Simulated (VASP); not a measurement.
OSZICAR of a VASP run on Sr12Ti12HO36:

OSZICAR:
```
...
RMM:   2    -0.472134261991E+03   -0.36994E-02   -0.26254E-02   464   0.450E-01    0.467E-01
RMM:   3    -0.472132813198E+03    0.14488E-02   -0.70092E-03   551   0.224E-01    0.178E-01
RMM:   4    -0.472132779173E+03    0.34025E-04   -0.16208E-03   673   0.922E-02    0.117E-01
RMM:   5    -0.472132781403E+03   -0.22303E-05   -0.69596E-04   639   0.608E-02    0.846E-02
RMM:   6    -0.472132719469E+03    0.61935E-04   -0.33802E-04   638   0.429E-02    0.193E-02
RMM:   7    -0.472132729913E+03   -0.10444E-04   -0.15770E-04   644   0.233E-02    0.114E-02
RMM:   8    -0.472132734973E+03   -0.50602E-05   -0.78293E-05   462   0.156E-02
  54 F= -.47213273E+03 E0= -.47213155E+03  d E =-.111577E-02
       N       E                     dE             d eps       ncg     rms          rms(c)
DAV:   1    -0.472132522468E+03    0.20744E-03   -0.81766E-02   488   0.670E-01    0.802E-02
RMM:   2    -0.472132833737E+03   -0.31127E-03   -0.21891E-03   506   0.125E-01    0.134E-01
RMM:   3    -0.472132715074E+03    0.11866E-03   -0.55852E-04   596   0.604E-02    0.503E-02
RMM:   4    -0.472132713436E+03    0.16378E-05   -0.14718E-04   643   0.274E-02    0.318E-02
RMM:   5    -0.472132716891E+03   -0.34549E-05   -0.80395E-05   543   0.189E-02
  55 F= -.47213272E+03 E0= -.47213150E+03  d E =-.109768E-02
       N       E                     dE             d eps       ncg     rms          rms(c)
DAV:   1    -0.472131177902E+03    0.15355E-02   -0.11206E+00   480   0.247E+00    0.286E-01
RMM:   2    -0.472135124035E+03   -0.39461E-02   -0.25994E-02   464   0.442E-01    0.455E-01
RMM:   3    -0.472133557474E+03    0.15666E-02   -0.71901E-03   560   0.223E-01    0.189E-01
RMM:   4    -0.472133501838E+03    0.55636E-04   -0.16443E-03   679   0.901E-02    0.105E-01
RMM:   5    -0.472133499955E+03    0.18833E-05   -0.63333E-04   656   0.574E-02    0.698E-02
RMM:   6    -0.472133470278E+03    0.29677E-04   -0.32697E-04   672   0.404E-02    0.199E-02
RMM:   7    -0.472133480611E+03   -0.10333E-04   -0.15379E-04   612   0.221E-02    0.128E-02
RMM:   8    -0.472133486624E+03   -0.60133E-05   -0.84783E-05   458   0.157E-02
  56 F= -.47213349E+03 E0= -.47213212E+03  d E =-.769733E-03
       N       E                     dE             d eps       ncg     rms          rms(c)
DAV:   1    -0.472133325593E+03    0.15502E-03   -0.75089E-02   496   0.640E-01    0.743E-02
RMM:   2    -0.472133623136E+03   -0.29754E-03   -0.19367E-03   514   0.116E-01    0.126E-01
RMM:   3    -0.472133507806E+03    0.11533E-03   -0.52967E-04   590   0.575E-02    0.504E-02
RMM:   4    -0.472133504443E+03    0.33623E-05   -0.13672E-04   645   0.255E-02    0.278E-02
RMM:   5    -0.472133506523E+03   -0.20801E-05   -0.72336E-05   529   0.168E-02
  57 F= -.47213351E+03 E0= -.47213211E+03  d E =-.789632E-03
       N       E                     dE             d eps       ncg     rms          rms(c)
DAV:   1    -0.472133542165E+03   -0.37721E-04   -0.44438E-01   480   0.155E+00    0.179E-01
RMM:   2    -0.472135466731E+03   -0.19246E-02   -0.10974E-02   464   0.287E-01    0.329E-01
RMM:   3    -0.472134509318E+03    0.95741E-03   -0.30383E-03   542   0.145E-01    0.123E-01
RMM:   4    -0.472134493404E+03    0.15913E-04   -0.70290E-04   660   0.592E-02    0.702E-02
RMM:   5    -0.472134488911E+03    0.44930E-05   -0.27763E-04   623   0.373E-02    0.533E-02
RMM:   6    -0.472134469135E+03    0.19776E-04   -0.14599E-04   596   0.270E-02    0.144E-02
RMM:   7    -0.472134472877E+03   -0.37412E-05   -0.64968E-05   436   0.148E-02
  58 F= -.47213447E+03 E0= -.47213298E+03  d E =-.966353E-03
       N       E                     dE             d eps       ncg     rms          rms(c)
DAV:   1    -0.472133417329E+03    0.10518E-02   -0.68034E-01   480   0.192E+00    0.225E-01
RMM:   2    -0.472136707893E+03   -0.32906E-02   -0.17192E-02   464   0.358E-01    0.437E-01
RMM:   3    -0.472134895458E+03    0.18124E-02   -0.48081E-03   544   0.184E-01    0.151E-01
RMM:   4    -0.472134879022E+03    0.16436E-04   -0.10775E-03   675   0.732E-02    0.873E-02
RMM:   5    -0.472134872550E+03    0.64724E-05   -0.41853E-04   643   0.461E-02    0.657E-02
RMM:   6    -0.472134843260E+03    0.29290E-04   -0.22057E-04   638   0.334E-02    0.182E-02
RMM:   7    -0.472134849102E+03   -0.58426E-05   -0.98613E-05   545   0.182E-02
  59 F= -.47213485E+03 E0= -.47213323E+03  d E =-.134258E-02
       N       E                     dE             d eps       ncg     rms          rms(c)
DAV:   1    -0.472134830447E+03    0.12813E-04   -0.33724E-01   480   0.135E+00    0.162E-01
RMM:   2    -0.472136373624E+03   -0.15432E-02   -0.82843E-03   467   0.246E-01    0.290E-01
RMM:   3    -0.472135615469E+03    0.75816E-03   -0.24184E-03   562   0.127E-01    0.129E-01
RMM:   4    -0.472135598462E+03    0.17007E-04   -0.53240E-04   673   0.511E-02    0.744E-02
RMM:   5    -0.472135593940E+03    0.45224E-05   -0.22398E-04   636   0.335E-02    0.471E-02
RMM:   6    -0.472135582014E+03    0.11925E-04   -0.11565E-04   595   0.237E-02    0.130E-02
RMM:   7    -0.472135586158E+03   -0.41440E-05   -0.58150E-05   434   0.134E-02
  60 F= -.47213559E+03 E0= -.47213388E+03  d E =-.737056E-03
       N       E                     dE             d eps       ncg     rms          rms(c)
DAV:   1    -0.472134112744E+03    0.14693E-02   -0.88082E-01   480   0.218E+00    0.263E-01
RMM:   2    -0.472138341371E+03   -0.42286E-02   -0.21418E-02   464   0.397E-01    0.482E-01
RMM:   3    -0.472136095703E+03    0.22457E-02   -0.61785E-03   547   0.206E-01    0.207E-01
RMM:   4    -0.472136060807E+03    0.34896E-04   -0.13566E-03   680   0.823E-02    0.119E-01
RMM:   5    -0.472136043541E+03    0.17266E-04   -0.53321E-04   642   0.523E-02    0.757E-02
RMM:   6    -0.472136013265E+03    0.30276E-04   -0.27604E-04   659   0.372E-02    0.215E-02
RMM:   7    -0.472136021031E+03   -0.77665E-05   -0.11807E-04   584   0.197E-02    0.137E-02
RMM:   8    -0.472136025389E+03   -0.43578E-05   -0.62863E-05   438   0.141E-02
  61 F= -.47213603E+03 E0= -.47213419E+03  d E =-.117629E-02
       N       E                     dE             d eps       ncg     rms          rms(c)
DAV:   1    -0.472135865140E+03    0.15589E-03   -0.38939E-01   480   0.144E+00    0.186E-01
RMM:   2    -0.472138810423E+03   -0.29453E-02   -0.10573E-02   466   0.275E-01    0.452E-01
RMM:   3    -0.472136649310E+03    0.21611E-02   -0.31535E-03   539   0.152E-01    0.115E-01
RMM:   4    -0.472136664437E+03   -0.15127E-04   -0.74613E-04   663   0.584E-02    0.700E-02
RMM:   5    -0.472136666893E+03   -0.24555E-05   -0.27388E-04   645   0.370E-02    0.540E-02
RMM:   6    -0.472136647721E+03    0.19172E-04   -0.14456E-04   622   0.268E-02    0.155E-02
RMM:   7    -0.472136651444E+03   -0.37236E-05   -0.68274E-05   483   0.148E-02
  62 F= -.47213665E+03 E0= -.47213477E+03  d E =-.626055E-03
       N       E                     dE             d eps       ncg     rms          rms(c)
DAV:   1    -0.472136481407E+03    0.16631E-03   -0.11885E-01   496   0.797E-01    0.104E-01
RMM:   2    -0.472137445300E+03   -0.96389E-03   -0.33410E-03   481   0.153E-01    0.266E-01
RMM:   3    -0.472136729292E+03    0.71601E-03   -0.10063E-03   542   0.843E-02    0.651E-02
RMM:   4    -0.472136735135E+03   -0.58432E-05   -0.24829E-04   629   0.332E-02    0.391E-02
RMM:   5    -0.472136737378E+03   -0.22429E-05   -0.99542E-05   566   0.212E-02
  63 F= -.47213674E+03 E0= -.47213484E+03  d E =-.711989E-03
       N       E                     dE             d eps       ncg     rms          rms(c)
DAV:   1    -0.472136457596E+03    0.27754E-03   -0.39476E-01   480   0.145E+00    0.184E-01
RMM:   2    -0.472139723584E+03   -0.32660E-02   -0.10489E-02   464   0.273E-01    0.483E-01
RMM:   3    -0.472137211793E+03    0.25118E-02   -0.31276E-03   530   0.152E-01    0.107E-01
RMM:   4    -0.472137236867E+03   -0.25074E-04   -0.76588E-04   665   0.574E-02    0.656E-02
RMM:   5    -0.472137234162E+03    0.27053E-05   -0.25488E-04   649   0.348E-02    0.449E-02
RMM:   6    -0.472137222629E+03    0.11533E-04   -0.12721E-04   615   0.239E-02    0.153E-02
RMM:   7    -0.472137225951E+03   -0.33222E-05   -0.64584E-05   438   0.137E-02
  64 F= -.47213723E+03 E0= -.47213529E+03  d E =-.488573E-03
       N       E                     dE             d eps       ncg     rms          rms(c)
DAV:   1    -0.472137128638E+03    0.93991E-04   -0.66179E-02   496   0.595E-01    0.777E-02
RMM:   2    -0.472137754490E+03   -0.62585E-03   -0.18931E-03   483   0.114E-01    0.219E-01
RMM:   3    -0.472137264489E+03    0.49000E-03   -0.57634E-04   542   0.643E-02    0.448E-02
RMM:   4    -0.472137271074E+03   -0.65853E-05   -0.15447E-04   618   0.247E-02    0.272E-02
RMM:   5    -0.472137271791E+03   -0.71644E-06   -0.62142E-05   444   0.153E-02
  65 F= -.47213727E+03 E0= -.47213533E+03  d E =-.534413E-03
       N       E                     dE             d eps       ncg     rms          rms(c)
DAV:   1    -0.472136802827E+03    0.46825E-03   -0.51197E-01   480   0.166E+00    0.195E-01
RMM:   2    -0.472140331926E+03   -0.35291E-02   -0.12827E-02   464   0.301E-01    0.485E-01
RMM:   3    -0.472137855628E+03    0.24763E-02   -0.37175E-03   528   0.165E-01    0.122E-01
RMM:   4    -0.472137874063E+03   -0.18435E-04   -0.86321E-04   667   0.618E-02    0.764E-02
RMM:   5    -0.472137857290E+03    0.16773E-04   -0.26893E-04   666   0.353E-02    0.392E-02
RMM:   6    -0.472137854897E+03    0.23931E-05   -0.14187E-04   636   0.241E-02    0.168E-02
RMM:   7    -0.472137857856E+03   -0.29587E-05   -0.64606E-05   440   0.139E-02
  66 F= -.47213786E+03 E0= -.47213588E+03  d E =-.586065E-03
```

Task: Which electronic solver shows in the log?

Result: Each ionic step opens with blocked Davidson (the DAV line) and goes on with RMM-DIIS (the RMM lines), the mix that ALGO = Fast gives. The INCAR had ALGO = Fast.

Task: Can the final energy be trusted as converged?

Result: Self-consistency was reached. It stopped with EDIFF = 1E-5, NELM = 100, NSW = 120 and EDIFFG = -0.03 after 66 ionic steps (PBE GGA, plane waves, VASP's PBE PAW potentials (set 64)).  The cell is charged, with a uniform compensating background. The supercell is sampled at Γ alone, which is coarse: total energies, pressure and levels can be off, energies of defects by several tenths of an eV.

The cell is a supercell with a defect, built from SrTiO3 (cubic perovskite, the ideal cubic form; the compound is cubic at room temperature and distorts only at low temperature): H_i, charge -1. The run is not spin-polarised, so no state with unpaired spins was tried.
